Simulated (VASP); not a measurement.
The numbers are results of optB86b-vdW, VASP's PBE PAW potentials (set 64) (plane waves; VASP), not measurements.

VASP ran on this input.

**INCAR**
```
SYSTEM = BaZrO3
PREC = Accurate
ENCUT = 520
EDIFF = 1E-6
NELM = 100
ALGO = Normal
LREAL = .FALSE.
LASPH = .TRUE.
ISMEAR = 0
SIGMA = 0.05
GGA = MK
PARAM1 = 0.1234
PARAM2 = 1.0
LUSE_VDW = .TRUE.
AGGAC = 0.0
LMAXMIX = 4
LWAVE = .FALSE.
LCHARG = .FALSE.
IBRION = 2
ISIF = 3
NSW = 60
EDIFFG = -0.02
```

File POSCAR:
```
BaZrO3
1.0
  4.1900000000   0.0000000000   0.0000000000
  0.0000000000   4.1900000000   0.0000000000
  0.0000000000   0.0000000000   4.1900000000
Ba Zr O
1 1 3
Direct
  0.0000000000   0.0000000000   0.0000000000
  0.5000000000   0.5000000000   0.5000000000
  0.5000000000   0.0000000000   0.5000000000
  0.0000000000   0.5000000000   0.5000000000
  0.5000000000   0.5000000000   0.0000000000
```

### KPOINTS
```
Automatic mesh
0
Gamma
5 5 5
0 0 0
```

POTCAR, in this order: Ba_sv Zr_sv O (PBE.64 set). Program: vasp_std.

Output

### OSZICAR
```
       N       E                     dE             d eps       ncg     rms          rms(c)
DAV:   1     0.341328435620E+03    0.34133E+03   -0.22506E+04   480   0.163E+03
DAV:   2    -0.201113309651E+02   -0.36144E+03   -0.35329E+03   632   0.396E+02
DAV:   3    -0.400758157366E+02   -0.19964E+02   -0.19946E+02   768   0.925E+01
DAV:   4    -0.405944781534E+02   -0.51866E+00   -0.51859E+00   696   0.115E+01
DAV:   5    -0.406049834965E+02   -0.10505E-01   -0.10505E-01   672   0.120E+00    0.304E+01
DAV:   6    -0.330778122276E+02    0.75272E+01   -0.47408E+01   592   0.445E+01    0.137E+01
DAV:   7    -0.330549704505E+02    0.22842E-01   -0.33865E+00   704   0.107E+01    0.793E+00
DAV:   8    -0.330369272265E+02    0.18043E-01   -0.32767E-01   624   0.473E+00    0.683E-01
DAV:   9    -0.330355753070E+02    0.13519E-02   -0.56509E-02   688   0.142E+00    0.461E-01
DAV:  10    -0.330373129840E+02   -0.17377E-02   -0.15498E-02   664   0.113E+00    0.245E-01
DAV:  11    -0.330369105982E+02    0.40239E-03   -0.23117E-03   632   0.421E-01    0.389E-02
DAV:  12    -0.330369600621E+02   -0.49464E-04   -0.14700E-04   616   0.975E-02    0.336E-02
DAV:  13    -0.330369613993E+02   -0.13371E-05   -0.21768E-05   768   0.350E-02    0.469E-03
DAV:  14    -0.330369618086E+02   -0.40931E-06   -0.18310E-06   544   0.111E-02
   1 F= -.33036962E+02 E0= -.33036962E+02  d E =-.330370E+02
       N       E                     dE             d eps       ncg     rms          rms(c)
DAV:   1    -0.332867426646E+02   -0.24978E+00   -0.80013E+00   528   0.241E+01    0.526E+00
DAV:   2    -0.330790934832E+02    0.20765E+00   -0.10307E+00   576   0.655E+00    0.201E+00
DAV:   3    -0.330350318301E+02    0.44062E-01   -0.13434E-01   664   0.278E+00    0.511E-01
DAV:   4    -0.330316366660E+02    0.33952E-02   -0.43850E-02   752   0.112E+00    0.387E-01
DAV:   5    -0.330329215248E+02   -0.12849E-02   -0.19012E-03   664   0.252E-01    0.218E-01
DAV:   6    -0.330339569063E+02   -0.10354E-02   -0.27033E-03   752   0.287E-01    0.411E-02
DAV:   7    -0.330340039923E+02   -0.47086E-04   -0.33976E-04   680   0.950E-02    0.223E-02
DAV:   8    -0.330340068699E+02   -0.28776E-05   -0.51054E-05   568   0.491E-02    0.529E-03
DAV:   9    -0.330340060673E+02    0.80261E-06   -0.33675E-06   608   0.120E-02
   2 F= -.33034006E+02 E0= -.33034006E+02  d E =0.295574E-02
       N       E                     dE             d eps       ncg     rms          rms(c)
DAV:   1    -0.331204049852E+02   -0.86398E-01   -0.23493E+00   528   0.130E+01    0.287E+00
DAV:   2    -0.330578958477E+02    0.62509E-01   -0.29630E-01   576   0.353E+00    0.106E+00
DAV:   3    -0.330454729762E+02    0.12423E-01   -0.39111E-02   672   0.151E+00    0.259E-01
DAV:   4    -0.330446891371E+02    0.78384E-03   -0.11100E-02   784   0.559E-01    0.211E-01
DAV:   5    -0.330450990446E+02   -0.40991E-03   -0.49567E-04   672   0.130E-01    0.112E-01
DAV:   6    -0.330454015514E+02   -0.30251E-03   -0.74307E-04   776   0.144E-01    0.218E-02
DAV:   7    -0.330454171574E+02   -0.15606E-04   -0.65515E-05   640   0.448E-02    0.114E-02
DAV:   8    -0.330454199263E+02   -0.27689E-05   -0.13932E-05   552   0.243E-02    0.253E-03
DAV:   9    -0.330454200500E+02   -0.12373E-06   -0.52731E-07   320   0.541E-03
   3 F= -.33045420E+02 E0= -.33045420E+02  d E =-.845824E-02
```

### OUTCAR
```
------------------------ aborting loop because EDIFF is reached ----------------------------------------
  FORCE on cell =-STRESS in cart. coord.  units (eV):
  Direction    XX          YY          ZZ          XY          YZ          ZX
  --------------------------------------------------------------------------------------
  Total       -0.0016982     -0.0016982     -0.0016982     -0.0000000      0.0000000     -0.0000000
  in kB       -0.0364337     -0.0364337     -0.0364337     -0.0000000      0.0000000     -0.0000000
  external PRESSURE =      -0.0364337 kB  Pullay stress =       0.0000000 kB
  volume of cell :       74.68
      direct lattice vectors                 reciprocal lattice vectors
     4.211104415 -0.000000000 -0.000000000     0.237467396  0.000000000 -0.000000000
    -0.000000000  4.211104415 -0.000000000     0.000000000  0.237467396 -0.000000000
     0.000000000  0.000000000  4.211104415     0.000000000  0.000000000  0.237467396
 POSITION                                       TOTAL-FORCE (eV/Angst)
 -----------------------------------------------------------------------------------
      0.00000      0.00000      0.00000        -0.000000      0.000000      0.000000
      2.10555      2.10555      2.10555         0.000000      0.000000      0.000000
      2.10555     -0.00000      2.10555        -0.000000      0.000000      0.000000
      0.00000      2.10555      2.10555         0.000000      0.000000      0.000000
      2.10555      2.10555     -0.00000        -0.000000      0.000000      0.000000
 -----------------------------------------------------------------------------------
    total drift:                                0.000000     -0.000000     -0.000000
  FREE ENERGIE OF THE ION-ELECTRON SYSTEM (eV)
  ---------------------------------------------------
  free  energy   TOTEN  =       -33.0454200500 eV

  energy  without entropy=      -33.0454200500  energy(sigma->0) =      -33.04542005

 reached required accuracy - stopping structural energy minimisation
```
(Selected blocks of OUTCAR.)

**CONTCAR**
```
BaZrO3
   1.00000000000000
     4.2111044146936294   -0.0000000000000000   -0.0000000000000000
    -0.0000000000000000    4.2111044146936294   -0.0000000000000000
     0.0000000000000000    0.0000000000000000    4.2111044146936294
  Ba              Zr              O
     1     1     3
Direct
     0.0000000000000000    0.0000000000000000    0.0000000000000000
     0.5000000000000000    0.5000000000000000    0.5000000000000000
     0.5000000000000000    0.0000000000000000    0.5000000000000000
     0.0000000000000000    0.5000000000000000    0.5000000000000000
     0.5000000000000000    0.5000000000000000    0.0000000000000000
```

The compound is BaZrO3 in the cubic perovskite structure. This run relaxes it. Symmetry was kept, so distortions that lower it aren't found. The start is an ideal cubic cell with a guessed lattice constant of 4.19 Å.
